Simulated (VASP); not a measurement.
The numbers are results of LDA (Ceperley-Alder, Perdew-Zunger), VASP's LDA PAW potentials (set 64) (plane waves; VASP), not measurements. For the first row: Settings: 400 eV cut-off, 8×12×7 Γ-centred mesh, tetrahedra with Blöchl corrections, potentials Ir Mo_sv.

```json
[
 {"system": "MoIr (space group Pmma)", "energy (eV/atom)": "-11.5850"},
 {"system": "Ir (fcc)", "energy (eV/atom)": "-10.3249"},
 {"system": "Mo (bcc)", "energy (eV/atom)": "-12.1292"}
]
```

The references are the elements' solids at the same level; no temperature or zero-point terms are added.   Spin-orbit coupling is left out, which shifts such energies by up to tenths of an eV for the heavy elements here.

Question: What is the formation energy per atom of MoIr?

Answer: The references average (2×(-10.3249) + 2×(-12.1292))/4 = -11.2271 eV, so the formation energy is -11.5850 − (-11.2271) = -0.358 eV/atom.
